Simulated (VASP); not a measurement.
# A VASP study of GdN (PBE + D3(BJ) + U): structure first, properties next, part 2 of 9

Wanted: the relaxed cell of GdN and its properties. The start is a cell from a database of measured crystal structures.

VASP 6.6.1, plane waves and PAW; the level of theory is named at each step.

So far. Step 2 (Magnetic order: ferromagnetic): The run ends ferromagnetic with a largest moment of 6.88 μB, and the mesh shows no gap.

The database entry behind the starting cell differs from later determinations by our own check (about 0.3 % long), so it need not match the best structure at ambient conditions.

## 3. Magnetic order: antiferromagnetic, q = (0, 0, 1/2)

This step: PBE with D3(BJ), DFT+U (Gd f 7 eV), spin-polarised from an antiferromagnetic start; plane waves and PAW (Gd, N) (VASP 6.6.1).

System of this step: GdN. It takes space group Fm-3m (No. 225, cubic). The conventional cell has a = 4.999 Å, b = 4.999 Å, c = 4.999 Å, α = 90.00°, β = 90.00°, γ = 90.00°. Gd has 6 N at 2.50 Å nearest. N has 6 Gd at 2.50 Å nearest. Farther neighbours and most contacts between anions are not listed.

Next, a pattern with opposite moments, which needs a doubled cell; q is given in the reciprocal vectors of the primitive cell.

INCAR

```
SYSTEM = GdN
PREC = Accurate
ENCUT = 520
EDIFF = 1E-06
NELM = 150
ISMEAR = 0
SIGMA = 0.05
LREAL = .FALSE.
ALGO = Normal
GGA = PE
IVDW = 12
NBANDS = 31
ISPIN = 2
MAGMOM = 7 -7 0 0
LDAU = .TRUE.
LDAUTYPE = 2
LDAUL = 3 -1
LDAUU = 7 0
LDAUJ = 0 0
LDAUPRINT = 1
LASPH = .TRUE.
LMAXMIX = 6
AMIX = 0.2
BMIX = 1E-04
AMIX_MAG = 0.8
BMIX_MAG = 1E-04
LORBIT = 11
LWAVE = .FALSE.
LCHARG = .FALSE.
KPAR = 4
ISIF = 2
```

POSCAR

```
GdN
1.0
    0.0000000000      2.4995000000      2.4995000000
    2.4995000000      0.0000000000      2.4995000000
    4.9990000000      4.9990000000      0.0000000000
Gd N
2 2
Direct
    0.0000000000      0.0000000000      0.0000000000
    0.0000000000      0.0000000000      0.5000000000
    0.5000000000      0.5000000000      0.2500000000
    0.5000000000      0.5000000000      0.7500000000
```

KPOINTS

```
Automatic mesh
0
Gamma
8 8 8
0 0 0
```

Potentials, in the order of the species: Gd and N (PBE family, release 64).

Launch:

```sh
$ mpirun -np 4 vasp_std
```

Output:

```text
[banner, memory and clock lines left out]
running    4 mpi-ranks, on    1 nodes
 distrk:  each k-point on    1 cores,    4 groups
 distr:  one band on    1 cores,    1 groups

 POSCAR found type information on POSCAR GdN
 POSCAR found :  2 types and       4 ions
 LDA part: xc-table for (Slater+PW92), standard interpolation
 POSCAR, INCAR and KPOINTS ok, starting setup
 FFT: planning ... GRIDC
 FFT: planning ... GRID_SOFT
 FFT: planning ... GRID
 WAVECAR not read
 entering main loop
       N       E                     dE             d eps       ncg     rms          rms(c)
DAV:   1     0.361350035925E+03    0.36135E+03   -0.15984E+04 11519   0.760E+03
DAV:   2     0.553471783081E+02   -0.30600E+03   -0.26479E+03 12091   0.603E+02
DAV:   3    -0.268183974520E+02   -0.82166E+02   -0.79140E+02 14339   0.318E+02
DAV:   4    -0.368785944763E+02   -0.10060E+02   -0.99869E+01 15669   0.995E+01
DAV:   5    -0.384531445069E+02   -0.15746E+01   -0.15723E+01 15793   0.358E+01    0.599E+01
DAV:   6    -0.437146150917E+02   -0.52615E+01   -0.25272E+01 13883   0.170E+02    0.756E+01
DAV:   7    -0.448825236143E+02   -0.11679E+01   -0.12492E+01 14711   0.282E+01    0.692E+01
DAV:   8    -0.451471590589E+02   -0.26464E+00   -0.11884E+00 15926   0.657E+00    0.612E+01
DAV:   9    -0.454351549799E+02   -0.28800E+00   -0.28743E-01 14408   0.105E+01    0.531E+01
DAV:  10    -0.455210491793E+02   -0.85894E-01   -0.32016E-01 14658   0.623E+00    0.334E+01
DAV:  11    -0.455192045599E+02    0.18446E-02   -0.97346E-02 15245   0.279E+00    0.249E+01
DAV:  12    -0.455499176981E+02   -0.30713E-01   -0.12509E-01 14616   0.392E+00    0.173E+01
DAV:  13    -0.455459267203E+02    0.39910E-02   -0.16947E-02 15957   0.238E+00    0.145E+01
DAV:  14    -0.455400366250E+02    0.58901E-02   -0.31890E-03 15712   0.865E-01    0.131E+01
DAV:  15    -0.455300961957E+02    0.99404E-02   -0.72847E-03 15573   0.107E+00    0.990E+00
DAV:  16    -0.455186395389E+02    0.11457E-01   -0.20531E-02 15968   0.163E+00    0.625E+00
DAV:  17    -0.455171795783E+02    0.14600E-02   -0.80266E-03 12987   0.373E-01    0.509E+00
DAV:  18    -0.455164936996E+02    0.68588E-03   -0.15676E-03 15864   0.735E-01    0.347E+00
DAV:  19    -0.455155937132E+02    0.89999E-03   -0.19173E-03 14805   0.347E-01    0.237E+00
DAV:  20    -0.455149636713E+02    0.63004E-03   -0.15697E-03 16008   0.403E-01    0.849E-01
DAV:  21    -0.455148664669E+02    0.97204E-04   -0.94091E-04 15822   0.240E-01    0.155E-01
DAV:  22    -0.455148847315E+02   -0.18265E-04   -0.20648E-04 14495   0.628E-02    0.175E-01
DAV:  23    -0.455148862373E+02   -0.15058E-05   -0.15532E-05 10169   0.242E-02    0.172E-01
DAV:  24    -0.455148881183E+02   -0.18810E-05   -0.16248E-05 11805   0.515E-02    0.138E-01
DAV:  25    -0.455148881265E+02   -0.82391E-08   -0.29885E-06  9551   0.177E-02
   1 F= -.47025995E+02 E0= -.47025897E+02  d E =-.197983E-03  mag=    -0.0000
```

It took 1.7 min on 4 MPI ranks of Intel Xeon 6975P-C (Granite Rapids), shared host; peak memory 1.5 GiB; 5.3 min of CPU time.

Parts of OUTCAR (step 3):

```text
  LATTYP: Found a trigonal (rhomboedric) cell.
 ALAT       =     6.1224996121
 COS(alpha) =     0.8333333333

 Subroutine GETGRP returns: Found 12 space group operations
 (whereof 12 operations were pure point group operations)

The static configuration has the point symmetry D_3d.

 Found     65 irreducible k-points:

   k-points           NKPTS =     65   k-points in BZ     NKDIM =     65   number of bands    NBANDS=     31

   dimension x,y,z NGX =    28 NGY =   28 NGZ =   54
   dimension x,y,z NGXF=    56 NGYF=   56 NGZF=  108

   ENCUT  =  520.0 eV  38.22 Ry    6.18 a.u.   6.57  6.57 13.14*2*pi/ulx,y,z

   NELECT =      46.0000    total number of electrons

atom =   1  type =  1  l = 3

 onsite density matrix

spin component  1

  0.9926  0.0000  0.0013  0.0000  0.0000  0.0000  0.0000
  0.0000  0.9895  0.0000  0.0000  0.0000 -0.0000 -0.0000
  0.0013  0.0000  0.9919  0.0000  0.0000 -0.0000 -0.0000
  0.0000  0.0000  0.0000  0.9936  0.0000  0.0000 -0.0000
  0.0000  0.0000  0.0000  0.0000  0.9919  0.0000 -0.0013
  0.0000 -0.0000 -0.0000  0.0000  0.0000  0.9909  0.0000
  0.0000 -0.0000 -0.0000 -0.0000 -0.0013  0.0000  0.9926

spin component  2

  0.0067 -0.0000  0.0028 -0.0000 -0.0001 -0.0000 -0.0000
 -0.0000  0.0004 -0.0000 -0.0000 -0.0000 -0.0000  0.0000
  0.0028 -0.0000  0.0052  0.0000 -0.0000  0.0001  0.0001
 -0.0000 -0.0000  0.0000  0.0089  0.0000 -0.0000  0.0000
 -0.0001 -0.0000 -0.0000  0.0000  0.0052 -0.0001 -0.0028
 -0.0000 -0.0000  0.0001 -0.0000 -0.0001  0.0030 -0.0000
 -0.0000  0.0000  0.0001  0.0000 -0.0028 -0.0000  0.0067

 occupancies and eigenvectors

  o =  0.0004  v =  0.0000  0.0000  0.0000  0.0000  0.0000  0.0000  0.0000 -0.0005 -1.0000 -0.0004 -0.0006 -0.0004  0.0000  0.0005      0.0000  0.0000  0.0000  0.0000  0.0000  0.0000  0.0000  0.0000  0.0000  0.0000  0.0000  0.0000  0.0000  0.0000
  o =  0.0029  v =  0.0000  0.0000  0.0000  0.0000  0.0000  0.0000  0.0000  0.3536  0.0000 -0.4564 -0.0000  0.4564  0.5774  0.3536      0.0000  0.0000  0.0000  0.0000  0.0000  0.0000  0.0000  0.0000  0.0000  0.0000  0.0000  0.0000  0.0000  0.0000
  o =  0.0031  v =  0.0000  0.0000  0.0000  0.0000  0.0000  0.0000  0.0000 -0.3011  0.0000  0.3785 -0.0009 -0.2548  0.8115 -0.2064      0.0000  0.0000  0.0000  0.0000  0.0000  0.0000  0.0000  0.0000  0.0000  0.0000  0.0000  0.0000  0.0000  0.0000
  o =  0.0031  v =  0.0000  0.0000  0.0000  0.0000  0.0000  0.0000  0.0000  0.3992 -0.0000 -0.5228  0.0077 -0.5931  0.0900 -0.4554      0.0000  0.0000  0.0000  0.0000  0.0000  0.0000  0.0000  0.0000  0.0000  0.0000  0.0000  0.0000  0.0000  0.0000
  o =  0.0088  v =  0.0000  0.0000  0.0000  0.0000  0.0000  0.0000  0.0000  0.4564 -0.0011  0.3536  0.5773  0.3536  0.0000 -0.4564      0.0000  0.0000  0.0000  0.0000  0.0000  0.0000  0.0000  0.0000  0.0000  0.0000  0.0000  0.0000  0.0000  0.0000
  o =  0.0090  v =  0.0000  0.0000  0.0000  0.0000  0.0000  0.0000  0.0000 -0.6411  0.0000 -0.4976  0.3283  0.3009 -0.0071 -0.3782      0.0000  0.0000  0.0000  0.0000  0.0000  0.0000  0.0000  0.0000  0.0000  0.0000  0.0000  0.0000  0.0000  0.0000
  o =  0.0090  v =  0.0000  0.0000  0.0000  0.0000  0.0000  0.0000  0.0000  0.0755  0.0000  0.0487 -0.7476  0.3994 -0.0031 -0.5231      0.0000  0.0000  0.0000  0.0000  0.0000  0.0000  0.0000  0.0000  0.0000  0.0000  0.0000  0.0000  0.0000  0.0000
  o =  0.9895  v =  0.0023 -1.0000  0.0018  0.0030  0.0018 -0.0000 -0.0023  0.0000  0.0000  0.0000  0.0000  0.0000  0.0000  0.0000      0.0000  0.0000  0.0000  0.0000  0.0000  0.0000  0.0000  0.0000  0.0000  0.0000  0.0000  0.0000  0.0000  0.0000
  o =  0.9909  v =  0.3095 -0.0000 -0.4049 -0.0006  0.2376 -0.8073  0.1792  0.0000  0.0000  0.0000  0.0000  0.0000  0.0000  0.0000      0.0000  0.0000  0.0000  0.0000  0.0000  0.0000  0.0000  0.0000  0.0000  0.0000  0.0000  0.0000  0.0000  0.0000
  o =  0.9909  v = -0.3927  0.0000  0.5027  0.0041  0.6002 -0.1224  0.4668  0.0000  0.0000  0.0000  0.0000  0.0000  0.0000  0.0000      0.0000  0.0000  0.0000  0.0000  0.0000  0.0000  0.0000  0.0000  0.0000  0.0000  0.0000  0.0000  0.0000  0.0000
  o =  0.9910  v = -0.3536 -0.0000  0.4564  0.0000 -0.4564 -0.5774 -0.3536  0.0000  0.0000  0.0000  0.0000  0.0000  0.0000  0.0000      0.0000  0.0000  0.0000  0.0000  0.0000  0.0000  0.0000  0.0000  0.0000  0.0000  0.0000  0.0000  0.0000  0.0000
  o =  0.9936  v =  0.5001 -0.0000  0.3841  0.1339 -0.4670 -0.0041  0.6053  0.0000  0.0000  0.0000  0.0000  0.0000  0.0000  0.0000      0.0000  0.0000  0.0000  0.0000  0.0000  0.0000  0.0000  0.0000  0.0000  0.0000  0.0000  0.0000  0.0000  0.0000
  o =  0.9936  v = -0.4081  0.0000 -0.3201  0.8054 -0.1787  0.0007  0.2243  0.0000  0.0000  0.0000  0.0000  0.0000  0.0000  0.0000      0.0000  0.0000  0.0000  0.0000  0.0000  0.0000  0.0000  0.0000  0.0000  0.0000  0.0000  0.0000  0.0000  0.0000
  o =  0.9936  v = -0.4564 -0.0051 -0.3535 -0.5773 -0.3535 -0.0000  0.4564  0.0000  0.0000  0.0000  0.0000  0.0000  0.0000  0.0000      0.0000  0.0000  0.0000  0.0000  0.0000  0.0000  0.0000  0.0000  0.0000  0.0000  0.0000  0.0000  0.0000  0.0000

atom =   2  type =  1  l = 3

 onsite density matrix

spin component  1

spin component  2

  0.9926  0.0000  0.0013  0.0000  0.0000  0.0000  0.0000
  0.0000  0.9895  0.0000  0.0000  0.0000  0.0000 -0.0000
  0.0013  0.0000  0.9919  0.0000  0.0000 -0.0000 -0.0000
[...]
o =  0.0090  v =  0.3657 -0.0000  0.2751 -0.8144  0.2130  0.0006 -0.2864  0.0000  0.0000  0.0000  0.0000  0.0000  0.0000  0.0000      0.0000  0.0000  0.0000  0.0000  0.0000  0.0000  0.0000  0.0000  0.0000  0.0000  0.0000  0.0000  0.0000  0.0000
  o =  0.0090  v =  0.5319 -0.0000  0.4175  0.0582 -0.4524  0.0077  0.5785  0.0000  0.0000  0.0000  0.0000  0.0000  0.0000  0.0000      0.0000  0.0000  0.0000  0.0000  0.0000  0.0000  0.0000  0.0000  0.0000  0.0000  0.0000  0.0000  0.0000  0.0000
  o =  0.9895  v =  0.0000  0.0000  0.0000  0.0000  0.0000  0.0000  0.0000  0.0023 -1.0000  0.0018  0.0030  0.0018  0.0000 -0.0023      0.0000  0.0000  0.0000  0.0000  0.0000  0.0000  0.0000  0.0000  0.0000  0.0000  0.0000  0.0000  0.0000  0.0000
  o =  0.9909  v =  0.0000  0.0000  0.0000  0.0000  0.0000  0.0000  0.0000 -0.4331  0.0000  0.5557  0.0041  0.5598 -0.0051  0.4362      0.0000  0.0000  0.0000  0.0000  0.0000  0.0000  0.0000  0.0000  0.0000  0.0000  0.0000  0.0000  0.0000  0.0000
  o =  0.9909  v =  0.0000  0.0000  0.0000  0.0000  0.0000  0.0000  0.0000  0.2499  0.0000 -0.3284 -0.0000  0.3214 -0.8165  0.2444      0.0000  0.0000  0.0000  0.0000  0.0000  0.0000  0.0000  0.0000  0.0000  0.0000  0.0000  0.0000  0.0000  0.0000
  o =  0.9910  v =  0.0000  0.0000  0.0000  0.0000  0.0000  0.0000  0.0000  0.3536  0.0000 -0.4564  0.0000  0.4564  0.5774  0.3536      0.0000  0.0000  0.0000  0.0000  0.0000  0.0000  0.0000  0.0000  0.0000  0.0000  0.0000  0.0000  0.0000  0.0000
  o =  0.9936  v =  0.0000  0.0000  0.0000  0.0000  0.0000  0.0000  0.0000  0.3407 -0.0000  0.2684 -0.8159  0.2370 -0.0002 -0.3000      0.0000  0.0000  0.0000  0.0000  0.0000  0.0000  0.0000  0.0000  0.0000  0.0000  0.0000  0.0000  0.0000  0.0000
  o =  0.9936  v =  0.0000  0.0000  0.0000  0.0000  0.0000  0.0000  0.0000 -0.5482  0.0000 -0.4219 -0.0297  0.4403  0.0041 -0.5716      0.0000  0.0000  0.0000  0.0000  0.0000  0.0000  0.0000  0.0000  0.0000  0.0000  0.0000  0.0000  0.0000  0.0000
  o =  0.9936  v =  0.0000  0.0000  0.0000  0.0000  0.0000  0.0000  0.0000 -0.4564 -0.0051 -0.3535 -0.5773 -0.3535 -0.0000  0.4564      0.0000  0.0000  0.0000  0.0000  0.0000  0.0000  0.0000  0.0000  0.0000  0.0000  0.0000  0.0000  0.0000  0.0000

 E-fermi :   3.7069

 spin component 1
 k-point     1 :       0.0000    0.0000    0.0000
  band No.  band energies     occupation
    ...
     19       1.4214      1.00000
     20       1.4214      1.00000
     21       3.6671      0.86974
     22       3.6730      0.83117
     23       3.6730      0.83117
     24       6.7147      0.00000
     25       6.7147      0.00000
     26       6.7217      0.00000
     27       7.3049      0.00000
     28       8.7666      0.00000
    ...

 k-point     2 :       0.1250    0.0000    0.0000
  band No.  band energies     occupation
    ...
     19       1.6110      1.00000
     20       1.6782      1.00000
     21       2.7895      1.00000
     22       3.1885      1.00000
     23       3.1926      1.00000
     24       6.7433      0.00000
     25       7.0274      0.00000
     26       7.0802      0.00000
     27       8.0712      0.00000
     28       8.2087      0.00000
    ...

 k-point     3 :       0.2500    0.0000    0.0000
  band No.  band energies     occupation
    ...
     19       1.3264      1.00000
     20       2.0628      1.00000
     21       2.2578      1.00000
     22       2.3385      1.00000
     23       2.4121      1.00000
     24       6.0765      0.00000
     25       7.1402      0.00000
     26       8.0049      0.00000
     27       8.1070      0.00000
     28       9.1496      0.00000
    ...

 k-point     4 :       0.3750    0.0000    0.0000
  band No.  band energies     occupation
    ...
     19       1.6582      1.00000
     20       1.6606      1.00000
     21       2.2750      1.00000
     22       2.6804      1.00000
     23       3.0949      1.00000
     24       4.6338      0.00000
     25       8.0035      0.00000
     26       8.9667      0.00000
     27       9.0584      0.00000
     28       9.2468      0.00000
    ...

 Edisp (eV)   -1.51111

  Total      -1.14364    -1.14364    -1.14364     0.02634    -0.02634    -0.02634
  in kB     -29.33459   -29.33459   -29.33459     0.67574    -0.67574    -0.67574
  external pressure =      -29.33 kB  Pullay stress =        0.00 kB

  energy-cutoff  :      520.00
  volume of cell :       62.46
      direct lattice vectors                 reciprocal lattice vectors
     0.000000000  2.499500000  2.499500000    -0.200040008  0.200040008  0.200040008
     2.499500000  0.000000000  2.499500000     0.200040008 -0.200040008  0.200040008
     4.999000000  4.999000000  0.000000000     0.100020004  0.100020004 -0.100020004

 POSITION                                       TOTAL-FORCE (eV/Angst)
 -----------------------------------------------------------------------------------
      0.00000      0.00000      0.00000        -0.000000     -0.000000      0.000000
      2.49950      2.49950      0.00000        -0.000000      0.000000     -0.000000
      2.49950      2.49950      2.49950        -0.000000     -0.000000     -0.000000
      4.99900      4.99900      2.49950         0.000000      0.000000      0.000000
 -----------------------------------------------------------------------------------
    total drift:                                0.000000      0.000000     -0.000000

  FREE ENERGIE OF THE ION-ELECTRON SYSTEM (eV)
  ---------------------------------------------------
  free  energy   TOTEN  =       -47.0259954921 eV

  energy  without entropy=      -47.0257975095  energy(sigma->0) =      -47.02589650

 total charge
# of ion       s       p       d       f       tot
--------------------------------------------------
    1        2.035   5.669   0.536   6.972  15.213
    2        2.035   5.669   0.536   6.972  15.213
    3        1.248   2.388   0.000   0.000   3.636
    4        1.248   2.388   0.000   0.000   3.636
--------------------------------------------------
tot          6.567  16.114   1.072  13.944  37.698

 magnetization (x)
# of ion       s       p       d       f       tot
--------------------------------------------------
    1       -0.004  -0.084   0.056   6.902   6.868
    2        0.004   0.084  -0.056  -6.902  -6.868
    3        0.000   0.000   0.000   0.000   0.000
    4        0.000   0.000   0.000   0.000   0.000
--------------------------------------------------
tot          0.000   0.000   0.000   0.000   0.000

[... 6 further parts left out ...]
```

The gap is read on the k-mesh alone, so it is an upper bound where the band edges lie off the mesh. The gap is under twice the smearing width, so the edge states are partly filled and the run can't tell a small gap from a semimetal. At this level the cell is under a tension of 2.9 GPa, so at these settings it is away from equilibrium.

This step gave:

| Property | Result |
| --- | --- |
| SCF cycles | 25 |
| electrons | 46 |
| bands | 31 |
| irreducible k-points | 65 |
| symmetry operations | 12 |
| free energy (TOTEN) | -47.03 eV |
| energy at zero smearing | -47.03 eV |
| Fermi energy | 3.707 eV |
| pressure | -2.933 GPa |
| metallic | no |
| valence top at k | 0, 0, 0 |
| conduction bottom at k | 0.5, 0, 0 |
| least direct gap at k | 0.5, 0, 0 |
| gap on the k-mesh | 0.06960 eV |
| least direct gap on the k-mesh | 0.3033 eV |

Spin moment in the PAW sphere by atom:

```csv
atom,spin moment in the PAW sphere (μB)
Gd1,6.87
Gd2,-6.87
N3,0.00
N4,0.00
```

The energy lies +2.1 meV an atom from the first pattern. The run ends antiferromagnetic with a largest moment of 6.87 μB, and the mesh shows a gap of 0.07 eV.

[end of part 2 of 9]

[Lines on the potential files, build, host, timing and source positions are cut from VASP's logs without a mark.]

[Logs are printed without paths, hosts, clocks, repeated set-up lines and the standing remarks that a program may print on its own settings, such as how far it seeks lower states.]

[Hosts, paths, dates, database ids (printed as entryN), source tags and the programs' standing remarks are cut or masked in the printed files.]

[A measured line is paired with the nearest computed mode of its activity, which favours agreement.]

[In band tables of VASP the shares of atoms and orbitals are scaled to a sum of 1 inside the atoms' spheres.]
